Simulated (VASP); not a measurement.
All values below come from LDA (Ceperley-Alder, Perdew-Zunger) with spin-orbit coupling, VASP's LDA PAW potentials (set 64) (plane waves; VASP 6.6.1).

Input for VASP

KPOINTS:
```
Regular mesh
0
G
 13 13 11
```

### POSCAR
```
WN
1.0
  2.8342383375   0.0000000000   0.0000000000
 -1.4171191688   2.4545223605   0.0000000000
  0.0000000000   0.0000000000   2.8640944170
W N
1 1
Direct
  0.0000000000   0.0000000000   0.5000000000
  0.6666670000   0.3333330000   0.0000000000
```

**KPOINTS_OPT**
```
k-points along high-symmetry lines
5
Line-mode
Reciprocal
  0.000000   0.000000   0.000000 ! GAMMA
  0.500000   0.000000   0.000000 ! M

  0.500000   0.000000   0.000000 ! M
  0.333333   0.333333   0.000000 ! K

  0.333333   0.333333   0.000000 ! K
  0.000000   0.000000   0.000000 ! GAMMA

  0.000000   0.000000   0.000000 ! GAMMA
  0.000000   0.000000   0.500000 ! A

  0.000000   0.000000   0.500000 ! A
  0.500000   0.000000   0.500000 ! L

  0.500000   0.000000   0.500000 ! L
  0.333333   0.333333   0.500000 ! H

  0.333333   0.333333   0.500000 ! H
  0.000000   0.000000   0.500000 ! A

  0.500000   0.000000   0.500000 ! L
  0.500000   0.000000   0.000000 ! M

  0.333333   0.333333   0.500000 ! H
  0.333333   0.333333   0.000000 ! K
```

INCAR:
```
! general
SYSTEM      =  WN
PREC        =  Accurate
ENCUT       =  520
LREAL       =  .FALSE.
LASPH       =  .TRUE.

! electronic loop
EDIFF       =  1E-6
NELM        =  100
ALGO        =  Normal
LMAXMIX     =  6

! smearing
ISMEAR      =  0
SIGMA       =  0.05

! functional
GGA_COMPAT  =  .FALSE.

! spin
MAGMOM      =  0 0 0 0 0 0
LSORBIT     =  .TRUE.

! output
LWAVE       =  .FALSE.
LCHARG      =  .FALSE.
```

POTCAR, in this order: W_sv N (LDA.64 set). Program: vasp_ncl.

The run wrote:

### OSZICAR
```
       N       E                     dE             d eps       ncg     rms          rms(c)
DAV:   1     0.202282511976E+03    0.20228E+03   -0.11238E+04 10928   0.170E+03
DAV:   2    -0.158291686074E+02   -0.21811E+03   -0.21293E+03 12206   0.507E+02
DAV:   3    -0.268850200255E+02   -0.11056E+02   -0.10801E+02 12732   0.111E+02
DAV:   4    -0.271031240849E+02   -0.21810E+00   -0.21330E+00 13248   0.143E+01
DAV:   5    -0.271055198515E+02   -0.23958E-02   -0.23896E-02 12648   0.150E+00    0.310E+01
DAV:   6    -0.248870308048E+02    0.22185E+01   -0.10580E+01 12568   0.324E+01    0.115E+01
DAV:   7    -0.247000461289E+02    0.18698E+00   -0.83273E-01 12212   0.822E+00    0.828E+00
DAV:   8    -0.246611253414E+02    0.38921E-01   -0.13309E-01 12154   0.394E+00    0.113E+00
DAV:   9    -0.246595026082E+02    0.16227E-02   -0.52426E-03 12268   0.777E-01    0.283E-01
DAV:  10    -0.246590984732E+02    0.40414E-03   -0.97245E-04 12670   0.342E-01    0.165E-01
DAV:  11    -0.246590129819E+02    0.85491E-04   -0.20324E-04 12650   0.201E-01    0.269E-02
DAV:  12    -0.246590133009E+02   -0.31896E-06   -0.11851E-05 12270   0.401E-02    0.849E-03
DAV:  13    -0.246590134010E+02   -0.10014E-06   -0.36160E-07  5942   0.694E-03
   1 F= -.24659013E+02 E0= -.24658246E+02  d E =-.153578E-02  mag=    -0.0000    -0.0000     0.0000
       N       E                     dE             ncg
```

OUTCAR:
```
------------------------ aborting loop because EDIFF is reached ----------------------------------------
  FORCE on cell =-STRESS in cart. coord.  units (eV):
  Direction    XX          YY          ZZ          XY          YZ          ZX
  --------------------------------------------------------------------------------------
  Total        0.1271732      0.1271732      0.1967544     -0.0000000      0.0000000     -0.0000000
  in kB       10.2262322     10.2262319     15.8213827     -0.0000000      0.0000000     -0.0000000
  external PRESSURE =      12.0912823 kB  Pullay stress =       0.0000000 kB
  volume of cell :       19.92
      direct lattice vectors                 reciprocal lattice vectors
     2.834238337  0.000000000  0.000000000     0.352828478  0.203705620  0.000000000
    -1.417119169  2.454522360  0.000000000     0.000000000  0.407411241  0.000000000
     0.000000000  0.000000000  2.864094417     0.000000000  0.000000000  0.349150501
  FREE ENERGIE OF THE ION-ELECTRON SYSTEM (eV)
  ---------------------------------------------------
  free  energy   TOTEN  =       -24.6590134010 eV

  energy  without entropy=      -24.6574776176  energy(sigma->0) =      -24.65824551

 Ion:    1  E_soc:     -1.5461316

 Ion:    2  E_soc:     -0.0003146
```
(Selected blocks of OUTCAR.)

The structure comes from a computed database's WN entry (P-6m2); how it stands against other phases isn't given here. It was relaxed first.
